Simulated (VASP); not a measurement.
**EuMo: relaxation of cell and atoms with PBE**

Crystal: EuMo.

```xyz
2
Lattice="3.5314 0.0000 0.0000 0.0000 3.5314 0.0000 0.0000 0.0000 3.5314" Properties=species:S:1:pos:R:3 pbc="T T T"
Eu    1.7657    1.7657    1.7657
Mo    0.0000    0.0000    0.0000
```

The cell was built by a generator and needn't be a form met in nature.

- Program: VASP 6.6.1
- Task: relaxation of cell and atoms
- Functional: PBE
- Potentials or basis: VASP PAW PBE potentials, release 64 (Eu, Mo_sv)
- Cutoff: 600 eV
- k mesh: 6 × 6 × 6
- Occupations: fermi-dirac, width 0.05 eV
- Spin: collinear spin, ferromagnetic start
- Starting moments: [7.0, 1.0] μB
- Further INCAR settings: ALGO = Normal; EDIFF = 1e-07; IBRION = 2; EDIFFG = -0.02; NSW = 60; ISIF = 3

```yaml
Relaxed_volume: 21.95 Å³/atom
Relaxed_cell: a = 3.527 Å, b = 3.527 Å, c = 3.527 Å, α = 90.00°, β = 90.00°, γ = 90.00°
Space_group_after_relaxing_to_0.05_Å: Pm-3m (No. 221)
Energy_gained_by_relaxing: 0.0 meV/atom
Ionic_steps: 2
Pressure_after_relaxing: 0.0 GPa
Band_gap_on_the_k_mesh: none (metal or under the smearing width)
Net_moment: 5.48 μB per cell
Site_moments: Eu +6.29; Mo -0.98 μB
Valence_electrons_inside_the_program's_atomic_spheres: Eu 14.85; Mo 12.37
```

Final structure:
```
CELL_PARAMETERS angstrom
3.52747 0.00000 0.00000
0.00000 3.52747 0.00000
0.00000 0.00000 3.52747
ATOMIC_POSITIONS crystal
Eu 0.50000 0.50000 0.50000
Mo 0.00000 0.00000 0.00000
```

Levels at points of the mesh, in eV from the Fermi level:
Spin up:
```csv
k point,band 16,band 17,band 18,band 19,band 20,band 21
"(0.00, 0.00, 0.00)",-0.50,-0.50,-0.49,0.75,0.75,0.75
"(0.50, 0.00, 0.00)",-0.39,-0.39,0.23,0.89,1.09,1.09
"(0.50, 0.50, 0.00)",-0.50,-0.50,-0.39,-0.38,2.29,2.66
"(0.50, 0.50, 0.50)",-0.18,-0.18,-0.18,-0.10,-0.10,-0.10
```
Spin down:
```tsv
k point	band 11	band 12	band 13	band 14	band 15	band 16
(0.00, 0.00, 0.00)	-2.76	0.14	0.14	0.14	3.95	3.95
(0.50, 0.00, 0.00)	-1.18	-0.06	-0.06	0.43	1.67	2.34
(0.50, 0.50, 0.00)	-1.17	-1.17	1.65	2.28	2.88	2.88
(0.50, 0.50, 0.50)	-0.53	0.11	0.11	0.11	1.72	1.72
```

Run time: 120 s on 1 thread of AMD EPYC 9R45 96-Core Processor (Zen 5), with other jobs on the host, peak memory 0.19 GiB.

Caveat: spin-orbit coupling is left out, which moves the levels of the heavy elements; without U or exact exchange the f levels are misplaced, which can close gaps and shift moments and volumes. The state reached can hang on the start; a lower one may exist.
